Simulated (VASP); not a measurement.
# NdMg3 (Pm-3m) in VASP: notebook, part 2 of 2

VASP 6.6.1. The steps go on from the part before.

## (3) Single point, PBEsol, collinear spin, ferromagnetic start (26.02 Å³/atom)

This run uses another cell than the first one, of 26.02 Å³/atom.

INCAR

```
  ALGO = Normal
  EDIFF = 1E-6
  ENCUT = 520
  GGA = PS
  ISIF = 2
  ISMEAR = 0
  ISPIN = 2
  LASPH = T
  LCHARG = F
  LMAXMIX = 6
  LORBIT = 11
  LREAL = F
  LWAVE = F
  MAGMOM = 3.97 0 0 0
  NBANDS = 22
  NELM = 150
  PREC = Accurate
  SIGMA = 0.05
```

KPOINTS

```
k-points
0
Gamma
  8 8 8
```

POSCAR

```
NdMg3
1.0
    4.7040312271      0.0000000000      0.0000000000
    0.0000000000      4.7040312271      0.0000000000
    0.0000000000      0.0000000000      4.7040312271
Nd Mg
1 3
Direct
    0.0000000000      0.0000000000      0.0000000000
    0.0000000000      0.5000000000      0.5000000000
    0.5000000000      0.5000000000      0.0000000000
    0.5000000000      0.0000000000      0.5000000000
```

Potentials or basis: VASP PAW PBE potentials, release 64 (Nd, Mg).

The run is started by

```sh
$ cat potpaw_PBE.64/Nd/POTCAR potpaw_PBE.64/Mg/POTCAR > POTCAR
$ mpirun -np 1 vasp_std > vasp.out
```

OUTCAR:

```text
EDIFF = 1E-6
   ENCUT = 520
   GGA = PS
   ISIF = 2
   ISMEAR = 0
   ISPIN = 2
   LASPH = T
   LORBIT = 11
   LREAL = F
   NELM = 150
   PREC = Accurate

 ion  position               nearest neighbor table
   1  0.000  0.000  0.000-   2 3.33   3 3.33   4 3.33   2 3.33   4 3.33   2 3.33   3 3.33   2 3.33
                             3 3.33   4 3.33   4 3.33   3 3.33
   2  0.000  0.500  0.500-   1 3.33   3 3.33   4 3.33   1 3.33   3 3.33   1 3.33   4 3.33   1 3.33
                             3 3.33   4 3.33   3 3.33   4 3.33
   3  0.500  0.500  0.000-   1 3.33   2 3.33   4 3.33   2 3.33   4 3.33   1 3.33   4 3.33   4 3.33
                             1 3.33   2 3.33   2 3.33   1 3.33
   4  0.500  0.000  0.500-   1 3.33   2 3.33   3 3.33   1 3.33   3 3.33   2 3.33   3 3.33   3 3.33
                             1 3.33   2 3.33   1 3.33   2 3.33

  LATTYP: Found a simple cubic cell.
 ALAT       =     4.7040312271

  Lattice vectors:

 A1 = (   4.7040312271,   0.0000000000,   0.0000000000)
 A2 = (   0.0000000000,   4.7040312271,   0.0000000000)
 A3 = (   0.0000000000,   0.0000000000,   4.7040312271)

Analysis of symmetry for initial positions (statically):
=====================================================================
 Subroutine PRICEL returns:
 Original cell was already a primitive cell.

 Routine SETGRP: Setting up the symmetry group for a
 simple cubic supercell.

 Subroutine GETGRP returns: Found 48 space group operations
 (whereof 48 operations were pure point group operations)
 out of a pool of 48 trial point group operations.

The static configuration has the point symmetry O_h .

Analysis of symmetry for dynamics (positions and initial velocities):
=====================================================================
 Subroutine PRICEL returns:
 Original cell was already a primitive cell.

 Routine SETGRP: Setting up the symmetry group for a
 simple cubic supercell.

 Subroutine GETGRP returns: Found 48 space group operations
 (whereof 48 operations were pure point group operations)
 out of a pool of 48 trial point group operations.

The dynamic configuration has the point symmetry O_h .

Analysis of structural, dynamic, and magnetic symmetry:
=====================================================================
 Subroutine PRICEL returns:
 Original cell was already a primitive cell.

 Routine SETGRP: Setting up the symmetry group for a
 simple cubic supercell.

 Subroutine GETGRP returns: Found 48 space group operations
 (whereof 48 operations were pure point group operations)
 out of a pool of 48 trial point group operations.

The overall configuration has the point symmetry O_h .

 Subroutine INISYM returns: Found 48 space group operations
 (whereof 48 operations are pure point group operations),
 and found     1 'primitive' translations

----------------------------------------------------------------------------------------

                                     Primitive cell

  volume of cell :     104.0904

  direct lattice vectors                    reciprocal lattice vectors
     4.704031227  0.000000000  0.000000000     0.212583623  0.000000000  0.000000000
     0.000000000  4.704031227  0.000000000     0.000000000  0.212583623  0.000000000
     0.000000000  0.000000000  4.704031227     0.000000000  0.000000000  0.212583623

[... 84 lines left out ...]
   LASPH  =      T    aspherical Exc in radial PAW
   ENCUT  =  520.0 eV  38.22 Ry    6.18 a.u.   8.75  8.75  8.75*2*pi/ulx,y,z
   NELM   =    150;   NELMIN=  2; NELMDL= -5     # of ELM steps
   EDIFF  = 0.1E-05   stopping-criterion for ELM
   LREAL  =      F    real-space projection
   EDIFFG = 0.1E-04   stopping-criterion for IOM
   NSW    =      0    number of steps for IOM
   IBRION =     -1    ionic relax: 0-MD 1-quasi-New 2-CG
   NFREE  =      0    steps in history (QN), initial steepest desc. (CG)
   ISIF   =      2    stress and relaxation
   ISYM   =      2    0-nonsym 1-usesym 2-fastsym
   POTIM  = 0.5000    time-step for ionic-motion
   TEBEG  =    0.0;   TEEND  =   0.0 temperature during run
   PSTRESS=    0.0 pullay stress
   NELECT =      20.0000    total number of electrons
   NUPDOWN=      -1.0000    fix difference up-down
   EMIN   =  10.00;   EMAX   =-10.00  energy-range for DOS
   EFERMI =   0.00;   METHOD = LEGACY
   ISMEAR =     0;   SIGMA  =   0.05  broadening in eV -4-tet -1-fermi 0-gaus
   EFERMI_NEDOS =   21; number of points for ismear=-14 and -15
   IALGO  =     38    algorithm
   IMIX   =      4    mixing-type and parameters
     AMIX     =   0.40;   BMIX     =  1.00
     AMIX_MAG =   1.60;   BMIX_MAG =  1.00
  volume/ion in A,a.u.               =      26.02       175.61
  Fermi-wavevector in a.u.,A,eV,Ry     =   0.944673  1.785172 12.141924  0.892406
  Thomas-Fermi vector in A             =   2.072500
   LORBIT       =     11    0 simple, 1 ext, 2 COOP (PROOUT), +10 PAW based schemes
   GGA     = PS    functional components
   LHFCALC =     F    Hartree Fock is set to
   AEXX    =    0.0000 exact exchange contribution
   IVDW    =     0    specifies the selected vdW correction
   LEPSILON=     F    determine dielectric tensor
   LRPA    =     F    only Hartree local field effects (RPA)
 spin polarized calculation
 Gauss-broadening in eV      SIGMA  =   0.05
  energy-cutoff  :      520.00
  volume of cell :      104.09
 maximum number of plane-waves:      2829
 NGX is ok and might be reduce to    36
   NGX = 17   NGY = 17   NGZ = 17

 number of electron      20.0000013 magnetization       4.6070842

 Free energy of the ion-electron system (eV)
  ---------------------------------------------------
  ext. energy  EPLUGINS =         0.00000000
  ---------------------------------------------------
  free energy    TOTEN  =       -11.96820918 eV

  energy without entropy =      -11.96053562  energy(sigma->0) =      -11.96437240

 E-fermi :   2.9534     XC(G=0):  -8.9854

 val. band max:        2.9464846329   @ k =   0.1250   0.1250   0.1250
 cond. band min:       2.9564557659   @ k =   0.1250   0.1250   0.0000
 fundamental gap:      0.0099711330
 Fermi energy:         2.9533535760

 spin component 1

 k-point     1 :       0.0000    0.0000    0.0000
  band No.  band energies     occupation
      1     -34.3055      1.00000
      2     -15.5393      1.00000
      3     -15.5393      1.00000
      4     -15.5393      1.00000
      5      -3.0310      1.00000
      6       1.7014      1.00000
[... 589 lines left out ...]
     21       7.1188      0.00000
     22       7.6153      0.00000

 [... further k-points ...]

 spin component 2

 k-point     1 :       0.0000    0.0000    0.0000
  band No.  band energies     occupation
      1     -32.6847      1.00000
      2     -14.2642      1.00000
      3     -14.2642      1.00000
      4     -14.2642      1.00000
      5      -2.6546      1.00000
      6       2.2533      1.00000
[... 589 lines left out ...]
     21       7.5399      0.00000
     22       8.2366      0.00000

 [... further k-points ...]
[... 5 lines left out ...]
  --------------------------------------------------------------------------------------
  -------------------------------------------------------------------------------------
  Total        0.4015414      0.4015414      0.4015414      0.0000000      0.0000000     -0.0000000
  in kB        6.1805962      6.1805962      6.1805962      0.0000000      0.0000000     -0.0000000
  external PRESSURE =       6.1805962 kB  Pullay stress =       0.0000000 kB

 VOLUME and BASIS-vectors are now :
 -----------------------------------------------------------------------------
  energy-cutoff  :      520.00
  volume of cell :      104.09
      direct lattice vectors                 reciprocal lattice vectors
     4.704031227  0.000000000  0.000000000     0.212583623  0.000000000  0.000000000
     0.000000000  4.704031227  0.000000000     0.000000000  0.212583623  0.000000000
     0.000000000  0.000000000  4.704031227     0.000000000  0.000000000  0.212583623

 POSITION                                       TOTAL-FORCE (eV/Angst)
 -----------------------------------------------------------------------------------
      0.00000      0.00000      0.00000         0.000000      0.000000      0.000000
      0.00000      2.35202      2.35202         0.000000      0.000000      0.000000
      2.35202      2.35202      0.00000         0.000000      0.000000      0.000000
      2.35202      0.00000      2.35202         0.000000      0.000000      0.000000
 -----------------------------------------------------------------------------------
    total drift:                               -0.000000     -0.000000     -0.000000

  FREE ENERGIE OF THE ION-ELECTRON SYSTEM (eV)
  ---------------------------------------------------
  free  energy   TOTEN  =       -11.9682091844 eV

  energy  without entropy=      -11.9605356209  energy(sigma->0) =      -11.96437240

 total charge

# of ion       s       p       d       f       tot
--------------------------------------------------
    1        1.987   5.383   0.553   3.236  11.159
    2        0.238   0.114   0.010   0.000   0.363
    3        0.238   0.114   0.010   0.000   0.363
    4        0.238   0.114   0.010   0.000   0.363
--------------------------------------------------
tot          2.701   5.726   0.583   3.236  12.247

 magnetization (x)

# of ion       s       p       d       f       tot
--------------------------------------------------
    1       -0.007  -0.098   0.199   3.213   3.306
    2       -0.003   0.028   0.002   0.000   0.026
    3       -0.003   0.028   0.002   0.000   0.026
    4       -0.003   0.028   0.002   0.000   0.026
--------------------------------------------------
tot         -0.017  -0.015   0.205   3.213   3.386
```

It took 3.2 min on 1 thread of AMD EPYC 9R45 (Zen 5), shared host; peak memory 0.3 GiB.

Results:

```yaml
Free_energy: -11.9682 eV
Pressure: 0.6 GPa
Net_moment: 4.61 μB per cell
Site_moments: Nd +3.31; Mg +0.03 μB
Valence_electrons_inside_the_program's_atomic_spheres: Nd 11.16; Mg 0.36
```

Caveat: the magnetic or orbital state may not be the lowest; the PAW data sets were made with another functional, which shifts forces and pressure a little; spin-orbit coupling is left out, which moves the levels of the heavy elements; semilocal functionals describe open f shells poorly, which spoils levels, moments and volumes. The state reached can hang on the start; a lower one may exist.
